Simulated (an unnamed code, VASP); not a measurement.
# TaSeS (2H TaSSe monolayer) in two plane-wave programs

Aim: how closely do two programs agree when they are given the same cell, functional and k mesh? Of the first pair: The structure shown is the start of the unnamed-code relaxation below; VASP solves that cell, so the two are compared at the walk's first step.

Main program and level: unnamed code; plane waves, with VASP 6.6.1 beside it; PBE.

### 1. Starting point

The cell holds 3 atoms: 1 Ta, 1 S and 1 Se. Its edges and angles: a = 3.406 Å, b = 3.406 Å, c = 16.660 Å, α = 90.0°, β = 90.0°, γ = 120.0°. As first built, before any earlier steps moved the atoms or strained the cell (in the runner's words): own sheet built from covalent radii; start for a relaxation. Vacuum lies along c.

### 2. The unnamed code: relaxation, PBE

The unnamed code runs on its default PAW (the set named soft_2) files.

The two programs are compared at the cell with which this relaxation starts, whose forces are those of its first step.

File input.yaml:

```yaml
crystal:
  lattice:
    - [3.4061536953, 0.0, 0.0]
    - [-1.7030768476, 2.9498156293, 0.0]
    - [0.0, 0.0, 16.66]
  atoms:
    - { symbol: Ta, position: [0.0, 0.0, 0.5043796817] }
    - { symbol: S, position: [0.3333333333, 0.6666666667, 0.5949209328] }
    - { symbol: Se, position: [0.3333333333, 0.6666666667, 0.4006993855] }
kpoints:
  mp_grid: { grid: [8, 8, 1] }
scf:
  occupations: { method: fermi_dirac, width: 0.05 }
  max_iter: 100
hamiltonian:
  xc: pbe
relax:
  adjacent_minimum: "off"
  f_tol: 0.01
  max_steps: 60
  cell: { fix: [c, alpha, beta] }
```

Run with:

```console
$ dft run input.yaml --threads 4 --pin off --max-ram 10240MiB --backend cpu --events-out ev --progress --plain --runs-dir out
```

Numbers of over 12 decimals in the logs are rounded to 6 here.

Log:

```text
Engine: dft, aarch64-unknown-linux-gnu
Pseudopotentials: kind: paw
Pseudopotential: Ta, paw, valence charge 13, recommended cutoff 420 eV (normal), Ta.paw
Pseudopotential: S, paw, valence charge 6, recommended cutoff 420 eV (normal), S.paw
Pseudopotential: Se, paw, valence charge 16, recommended cutoff 420 eV (normal), Se.paw
Functional definition: PBE
  parameter kappa = 0.804
  parameter beta = 0.066725
  exchange = pbe_x(kappa = kappa, mu = beta*pi^2/3)
  correlation = pbe_c(beta = beta)
Crystal: 3 atoms, lattice volume = 167.392 Å³
Basis set: ecut = 420 eV, 3271 PW (Γ), exchange–correlation on 48×48×240 points (8 copies of the dense FFT grid, shifted against one another)
Bands: 22, of which v1, the nominal top of the filled ones, is band 18 counted from 1 (17 counted from 0)
Symmetry: 6 space group operations
Space group: P3m1 (ITA 156), of the structure as read, at distance tolerance 5.5e-5 Å
k-points: 10 of 64 (time reversal used)
Non-local potential: Ta, projectors of the file, l = 0: 3, l = 1: 2, l = 2: 2, l = 3: 1
Non-local potential: S, projectors of the file, l = 0: 2, l = 1: 2, l = 2: 2
Non-local potential: Se, projectors of the file, l = 0: 2, l = 1: 2, l = 2: 3, l = 3: 1
PAW form: soft (Blöchl's): semilocal exchange-correlation on the pseudo side does not see the compensation charge
PAW one-centre angular grid: Ta, 590 points (default); XC on 64 Gauss nodes
PAW one-centre angular grid: S, 110 points (default); XC on 64 Gauss nodes
PAW one-centre angular grid: Se, 590 points (default); XC on 64 Gauss nodes
Initial density: superposition of atomic densities (neutral atoms: chi_scale 0, normalization atom), corrected by the library's trained network
Initial wavefunctions: pseudopotential atomic-orbital guess
Functional: x = pbe(κ = 0.804, μ = 0.219515), c = pbe(β = 0.066725)
SCF iter   1: F=—  HF=-16306.208512 eV  |F-HF|=—  |Δ(HF+E_count)|=         —  Δρ=2.79e-3  dr2=6.38e-2  ethr=1.77e-3  ⟨swp⟩=8.4  Hψ=1184  notcnv=0
preconditioner: auto → LDOS  [metal: Δε(μ)=0.108 eV  Ē_g=8.450 eV  σ=0.050 eV  W_gap=0.44  n_scr=10 (ndim 8)  ℏωp=11.8 eV  f_vac=0.605  D(μ)=3.56/eV (n_scr^D=10)  β→1.0]
SCF iter   2: F=—  HF=-16306.211980 eV  |F-HF|=—  |Δ(HF+E_count)|=   3.47e-3  Δρ=1.63e-3  dr2=1.01e-2  ethr=1.82e-4  ⟨swp⟩=2.7  Hψ=418  notcnv=0
SCF iter   3: F=—  HF=-16306.210287 eV  |F-HF|=—  |Δ(HF+E_count)|=   1.69e-3  Δρ=6.39e-4  dr2=3.40e-3  ethr=2.89e-5  ⟨swp⟩=2.3  Hψ=390  notcnv=0
SCF iter   4: F=—  HF=-16306.210091 eV  |F-HF|=—  |Δ(HF+E_count)|=   1.95e-4  Δρ=2.60e-4  dr2=7.23e-4  ethr=9.71e-6  ⟨swp⟩=1.6  Hψ=230  notcnv=0
SCF iter   5: F=—  HF=-16306.210078 eV  |F-HF|=—  |Δ(HF+E_count)|=   1.28e-5  Δρ=7.67e-5  dr2=3.28e-5  ethr=2.07e-6  ⟨swp⟩=2.0  Hψ=247  notcnv=0
SCF iter   6: F=—  HF=-16306.209964 eV  |F-HF|=—  |Δ(HF+E_count)|=   1.15e-4  Δρ=2.14e-5  dr2=7.72e-7  ethr=9.38e-8  ⟨swp⟩=2.1  Hψ=302  notcnv=0
SCF iter   7: F=—  HF=-16306.209965 eV  |F-HF|=—  |Δ(HF+E_count)|=   1.12e-6  Δρ=7.78e-6  dr2=1.57e-7  ethr=2.86e-10  ⟨swp⟩=6.0  Hψ=956  notcnv=0
SCF iter   8: F=-16306.209965 eV  HF=-16306.209965 eV  |F-HF|=8.91e-9  |Δ(HF+E_count)|=   1.87e-7  Δρ=3.04e-6  dr2=3.24e-8  ethr=2.86e-10  ⟨swp⟩=5.0  Hψ=816  notcnv=0
SCF 1 converged in 8 iterations: F = -16306.209965 eV  dr2 = 3.24e-8
  greatest PAW one-centre occupation: 1.000 electrons in one spin orbital (limit 2), on the Se atom at site 2 (counted from 0), in its partial waves of l = 2
relax step   1: F+E_penalty+E_count = -16306.20996519 eV  Δ(F+E_penalty+E_count) = +0.000e0 eV  max|allowed force component| = 1.678e-2 eV/Å  Δτ_max = 0.0000 Å  P = -0.009 GPa  Ω = 167.392 Å³  fix = [c, alpha, beta]  reactions: c -0.041 GPa  (8 SCF iters, dr2 threshold 1.00e-7 eV, accepted)
[...]
relax step   2: F+E_penalty+E_count = -16306.20989189 eV  Δ(F+E_penalty+E_count) = +7.330e-5 eV  max|allowed force component| = 3.807e-2 eV/Å  Δτ_max = 0.0038 Å  P = +0.025 GPa  Ω = 167.629 Å³  energy of the carried Pulay correction = -1.375e-5 eV  fix = [c, alpha, beta]  (6 SCF iters, dr2 threshold 1.76e-8 eV, rejected (line search))
[...]
relax step   3: F+E_penalty+E_count = -16306.20997779 eV  Δ(F+E_penalty+E_count) = -1.260e-5 eV  max|allowed force component| = 4.171e-4 eV/Å  Δτ_max = 0.0012 Å  P = +0.000 GPa  Ω = 167.475 Å³  energy of the carried Pulay correction = -4.860e-6 eV  fix = [c, alpha, beta]  reactions: c -0.001 GPa  (8 SCF iters, accepted)
[...]
relax step   4: F+E_penalty+E_count = -16306.20998347 eV  Δ(F+E_penalty+E_count) = -5.681e-6 eV  max|allowed force component| = 4.159e-4 eV/Å  Δτ_max = 0.0000 Å  P = +0.000 GPa  Ω = 167.475 Å³  fix = [c, alpha, beta]  reactions: c -0.000 GPa  stress off target by 3.02e-4 GPa on what of the cell is left free  SCF on the basis re-selected at this cell (its energy is not comparable with the rows above)  (5 SCF iters)
basis re-selected at this cell: Δ(F+E_penalty+E_count) = -5.681e-6 eV, ΔP = +0.000 GPa vs the last step (what re-selecting the basis moved, of the pressure what is left beyond the Pulay correction that the steps carried, after the strain that the cell walked since its last selection, with what the two solves' SCF thresholds leave and, on support functions, any second-order correction that the steps lacked; it is no m [...]
SCF converged after 5 iterations
Free energy (F): -16306.209983 eV
Harris-Foulkes:  -16306.209983 eV  (|F-HF|=9.35e-10)
Internal energy: -16306.182888 eV  (E = F + TS)
E sigma→0 (E₀):  -16306.196436 eV
Entropy (-TS):   -0.027095 eV (-9.032 meV/atom)
Fermi energy:    0.355684 eV
--- Per-component energies (eV) ---
  E_band       = -888.992764
  E_kinetic    = 590.986158
  E_local      = -19384.166865  (includes V_loc(G=0)·N_el)
  E_nonlocal   = -553.298703
  E_hartree    = 9373.089340
  E_xc         = -419.945600
  E_vxc        = -389.844762  (∫ρ·V_xc dr)
  E_paw        = -10908.034865  (= ΣΔE_a)
  E_vpaw       = 101.152808  (= ΣTr[D̂ρ^β])
  E_aug_tail   = -0.000427  (compensation charges beyond the density's cutoff)
  E_ewald      = 4995.188075
  E_smearing   = -0.027095  (= −TS)
  E_closure    = -0.000000  (closes the sum)
  Σ components = -16306.209983   (vs F -16306.209983, Δ=0.00e0)
--- Forces (eV/Å), atoms counted from 1 ---
  atom   1  Ta     0.00000000     0.00000000     0.00041585
  atom   2  S      0.00000000     0.00000000    -0.00017652
  atom   3  Se     0.00000000     0.00000000    -0.00023949
  max |Σ_I F_I| component: 1.60e-7 eV/Å
--- Stress (GPa, compression-positive) ---
        0.000302       0.000000      -0.000000
        0.000000       0.000302      -0.000000
       -0.000000      -0.000000      -0.000025
  P = ⅓ Tr σ = 0.0002 GPa (0.002 kbar)
--- Relaxed structure (3 steps of the walk, 2 accepted, 1 SCFs on fresh bases) ---
  F+E_penalty+E_count = -16306.20998347 eV   max|allowed force component| = 4.159e-4 eV/Å   (the final SCF, on the basis selected at the relaxed cell)
  cell:  # Å, volume = 167.4755 Å³
    - [3.407005, -2.887467087350102e-11, 0]
    - [-1.703503, 2.950553, 0]
    - [0, 0, 16.66]
  atoms:
    - { symbol: Ta, position: [0, -3.700981549826899e-17, 0.504367] }
    - { symbol: S, position: [0.333333, 0.666667, 0.594861] }
    - { symbol: Se, position: [0.333333, 0.666667, 0.400772] }
```

The job ended after 3.1 s (4 threads of Arm Neoverse V2, shared host; peak memory 0.43 GiB).

Reading the cycles: dr2 is the Hartree energy of the density residual (eV), the measure of convergence; HF is the Harris–Foulkes estimate of the energy, which meets the free energy F at convergence.

### 3. VASP: single point, PBE, start cell, pair 1

The same cell, functional, mesh and smearing now go to VASP, with its own data sets.

Lines of VASP's logs that name or quote its potential files are left out.

File INCAR:

```
SYSTEM = TaSeS
PREC = Accurate
ENCUT = 400
EDIFF = 1E-06
NELM = 120
ISMEAR = -1
SIGMA = 0.05
LREAL = .FALSE.
ALGO = Normal
GGA = PE
NBANDS = 17
LASPH = .TRUE.
LORBIT = 11
LWAVE = .FALSE.
LCHARG = .FALSE.
ISIF = 2
GGA_COMPAT = .FALSE.
```

File POSCAR:

```
TaSeS
1.0
    3.4061540000      0.0000000000      0.0000000000
   -1.7030770000      2.9498160000      0.0000000000
    0.0000000000      0.0000000000     16.6600000000
Ta S Se
1 1 1
Direct
    0.0000000000      0.0000000000      0.5043796519
    0.3333333333      0.6666666667      0.5949209484
    0.3333333333      0.6666666667      0.4006993998
```

File KPOINTS:

```
Automatic mesh
0
Gamma
8 8 1
0 0 0
```

The projector-augmented-wave data sets are Ta_pv, S and Se (PBE family, release 64).

Run with:

```console
$ mpirun -np 1 vasp_std
```

Log:

```text
[banner, memory and clock lines left out]
running    1 mpi-ranks, on    1 nodes
 distrk:  each k-point on    1 cores,    1 groups
 distr:  one band on    1 cores,    1 groups

 POSCAR found type information on POSCAR TaS Se
 POSCAR found :  3 types and       3 ions
 LDA part: xc-table for (Slater+PW92), standard interpolation
 POSCAR, INCAR and KPOINTS ok, starting setup
 FFT: planning ... GRIDC
 FFT: planning ... GRID_SOFT
 FFT: planning ... GRID
 WAVECAR not read
 entering main loop
       N       E                     dE             d eps       ncg     rms          rms(c)
DAV:   1     0.108800406553E+03    0.10880E+03   -0.96684E+03   420   0.852E+02
DAV:   2    -0.139289802159E+02   -0.12273E+03   -0.12119E+03   431   0.198E+02
DAV:   3    -0.235047210208E+02   -0.95757E+01   -0.95376E+01   509   0.546E+01
DAV:   4    -0.236480451178E+02   -0.14332E+00   -0.14303E+00   480   0.741E+00
DAV:   5    -0.236516090076E+02   -0.35639E-02   -0.35617E-02   488   0.108E+00    0.167E+01
DAV:   6    -0.223816169848E+02    0.12700E+01   -0.62749E+00   393   0.148E+01    0.823E+00
DAV:   7    -0.222706439998E+02    0.11097E+00   -0.11947E+00   406   0.562E+00    0.307E+00
DAV:   8    -0.222400587949E+02    0.30585E-01   -0.22784E-01   429   0.289E+00    0.884E-01
DAV:   9    -0.222378069562E+02    0.22518E-02   -0.10097E-02   494   0.673E-01    0.364E-01
DAV:  10    -0.222363549797E+02    0.14520E-02   -0.60780E-03   435   0.479E-01    0.862E-02
DAV:  11    -0.222361085317E+02    0.24645E-03   -0.72585E-04   461   0.164E-01    0.678E-02
DAV:  12    -0.222359975067E+02    0.11102E-03   -0.11958E-04   446   0.636E-02    0.322E-02
DAV:  13    -0.222359012053E+02    0.96301E-04   -0.14261E-04   429   0.498E-02    0.139E-02
DAV:  14    -0.222359671175E+02   -0.65912E-04   -0.53765E-05   404   0.325E-02    0.964E-03
DAV:  15    -0.222360066988E+02   -0.39581E-04   -0.30136E-05   417   0.204E-02    0.114E-02
DAV:  16    -0.222360421461E+02   -0.35447E-04   -0.43662E-06   437   0.884E-03    0.403E-03
DAV:  17    -0.222360845535E+02   -0.42407E-04   -0.27323E-06   404   0.593E-03    0.288E-03
DAV:  18    -0.222361265801E+02   -0.42027E-04   -0.19671E-06   345   0.422E-03    0.356E-03
DAV:  19    -0.222361415772E+02   -0.14997E-04   -0.10705E-06   344   0.278E-03    0.112E-03
DAV:  20    -0.222361470308E+02   -0.54537E-05   -0.35202E-07   342   0.148E-03    0.456E-04
DAV:  21    -0.222361477176E+02   -0.68674E-06   -0.30961E-08   244   0.641E-04
   1 F= -.22236148E+02 E0= -.22222641E+02  d E =-.270133E-01
```

(Continued in part 2 of 2.)

[Lines on the potential files, build, host, timing and source positions are cut from VASP's logs without a mark.]

[Logs are printed without paths, hosts, clocks, repeated set-up lines and the standing remarks that a program may print on its own settings, such as how far it seeks lower states.]

[Hosts, paths, dates, database ids (printed as entryN), source tags and the programs' standing remarks are cut or masked in the printed files.]

[VASP runs that did not converge can be left out without a line of their own.]
